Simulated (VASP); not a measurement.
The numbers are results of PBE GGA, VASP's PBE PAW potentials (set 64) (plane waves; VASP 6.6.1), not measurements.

VASP ran on this input.

**POSCAR**
```
Li2S
1.0
  0.0000000000   2.8548365997   2.8548365997
  2.8548365997   0.0000000000   2.8548365997
  2.8548365997   2.8548365997   0.0000000000
Li S
2 1
Cartesian
  1.4274182999   1.4274182999   1.4274182999
  4.2822548995   4.2822548995   4.2822548995
  2.8548365997   0.0000000000   2.7798365999
```

File KPOINTS:
```
Regular mesh
0
gamma
  6 6 6
0 0 0
```

### INCAR
```
ENCUT  =  600   ! plane-wave cut-off (eV)
EDIFF  =  1E-7
NELM  =  100   ! most electronic steps
PREC  =  Accurate
GGA  =  PE
SYSTEM  =  Li2S
SIGMA  =  0.05
LREAL  =  .False.   ! projection in real space or not
ISIF  =  2
LWAVE  =  .False.
LCHARG  =  .False.
ALGO  =  Normal   ! blocked Davidson
LASPH  =  .True.   ! aspherical one-centre terms
ISMEAR  =  0
```

POTCAR, in this order: Li_sv S (PBE.64 set). Program: vasp_std.

The run wrote:

File OSZICAR:
```
       N       E                     dE             d eps       ncg     rms          rms(c)
DAV:   1     0.452513040401E+02    0.45251E+02   -0.60960E+03   600   0.126E+03
DAV:   2    -0.588470173763E+01   -0.51136E+02   -0.48803E+02   750   0.220E+02
DAV:   3    -0.119828369884E+02   -0.60981E+01   -0.60809E+01  1092   0.594E+01
DAV:   4    -0.122853951320E+02   -0.30256E+00   -0.30213E+00   866   0.145E+01
DAV:   5    -0.122935977658E+02   -0.82026E-02   -0.82021E-02   986   0.220E+00    0.386E+00
DAV:   6    -0.119893389726E+02    0.30426E+00   -0.68540E-01   644   0.378E+00    0.294E+00
DAV:   7    -0.119744043874E+02    0.14935E-01   -0.19403E-01   874   0.222E+00    0.178E+00
DAV:   8    -0.119856910241E+02   -0.11287E-01   -0.34612E-02   774   0.130E+00    0.571E-01
DAV:   9    -0.119849647176E+02    0.72631E-03   -0.23429E-03   818   0.281E-01    0.221E-01
DAV:  10    -0.119855840357E+02   -0.61932E-03   -0.14291E-03   668   0.233E-01    0.121E-01
DAV:  11    -0.119855712655E+02    0.12770E-04   -0.84468E-05   856   0.667E-02    0.239E-02
DAV:  12    -0.119855759875E+02   -0.47220E-05   -0.48062E-06   680   0.169E-02    0.109E-02
DAV:  13    -0.119855766427E+02   -0.65514E-06   -0.20535E-06   808   0.863E-03    0.223E-03
DAV:  14    -0.119855767600E+02   -0.11731E-06   -0.97153E-08   762   0.270E-03    0.672E-04
DAV:  15    -0.119855767733E+02   -0.13381E-07   -0.30894E-08   396   0.119E-03
   1 F= -.11985577E+02 E0= -.11985577E+02  d E =-.465515E-18
```

OUTCAR:
```
------------------------ aborting loop because EDIFF is reached ----------------------------------------
  FORCE on cell =-STRESS in cart. coord.  units (eV):
  Direction    XX          YY          ZZ          XY          YZ          ZX
  --------------------------------------------------------------------------------------
  Total       -0.0190183     -0.0190183     -0.0451454      0.0000000     -0.0000000      0.0000000
  in kB       -0.6548000     -0.6548000     -1.5543557      0.0000000     -0.0000000      0.0000000
  external PRESSURE =      -0.9546519 kB  Pullay stress =       0.0000000 kB
  volume of cell :       46.53
      direct lattice vectors                 reciprocal lattice vectors
     0.000000000  2.854836600  2.854836600    -0.175141372  0.175141372  0.175141372
     2.854836600  0.000000000  2.854836600     0.175141372 -0.175141372  0.175141372
     2.854836600  2.854836600  0.000000000     0.175141372  0.175141372 -0.175141372
 POSITION                                       TOTAL-FORCE (eV/Angst)
 -----------------------------------------------------------------------------------
      1.42742      1.42742      1.42742         0.000000      0.000000     -0.135476
      4.28225      4.28225      4.28225        -0.000000     -0.000000     -0.135476
      2.85484      2.85484      5.63467         0.000000      0.000000      0.270952
 -----------------------------------------------------------------------------------
    total drift:                                0.000001      0.000001     -0.000107
  FREE ENERGIE OF THE ION-ELECTRON SYSTEM (eV)
  ---------------------------------------------------
  free  energy   TOTEN  =       -11.9855767733 eV

  energy  without entropy=      -11.9855767733  energy(sigma->0) =      -11.98557677
```
(Selected blocks of OUTCAR.)

OUTCAR:
```
 val. band max:        1.4323406174   @ k =   0.0000   0.0000   0.0000

 cond. band min:       4.8135473883   @ k =   0.0000   0.5000   0.5000


 Fermi energy:         1.7209346779

 k-point     1 :       0.0000    0.0000    0.0000
  band No.  band energies     occupation
      1     -42.7610      2.00000
      2     -42.7190      2.00000
      3      -9.5796      2.00000
      4       1.4166      2.00000
      5       1.4166      2.00000
      6       1.4323      2.00000
      7       5.6674      0.00000
      8       7.6608      0.00000
      9       7.6685      0.00000
     10       7.6686      0.00000

 k-point     2 :       0.1667    0.0000    0.0000
  band No.  band energies     occupation
      1     -42.7581      2.00000
      2     -42.7220      2.00000
      3      -9.4832      2.00000
      4       0.4788      2.00000
      5       1.2727      2.00000
      6       1.2851      2.00000
      7       6.3297      0.00000
      8       7.9835      0.00000
      9       8.0370      0.00000
     10       8.3046      0.00000

 k-point     3 :       0.3333    0.0000    0.0000
  band No.  band energies     occupation
      1     -42.7501      2.00000
      2     -42.7293      2.00000
      3      -9.2712      2.00000
      4      -0.8673      2.00000
      5       1.0254      2.00000
      6       1.0364      2.00000
      7       7.1405      0.00000
      8       8.1793      0.00000
      9       8.1804      0.00000
     10       9.3466      0.00000

 k-point     4 :       0.5000    0.0000    0.0000
  band No.  band energies     occupation
      1     -42.7396      2.00000
      2     -42.7395      2.00000
      3      -9.1536      2.00000
      4      -1.4239      2.00000
      5       0.9172      2.00000
      6       0.9277      2.00000
      7       7.5017      0.00000
      8       8.0006      0.00000
      9       8.0044      0.00000
     10       9.8032      0.00000

 k-point     5 :       0.1667    0.1667    0.0000
...
```

The compound is Li2S in the antifluorite structure. This cell was strained or had an atom moved on purpose.
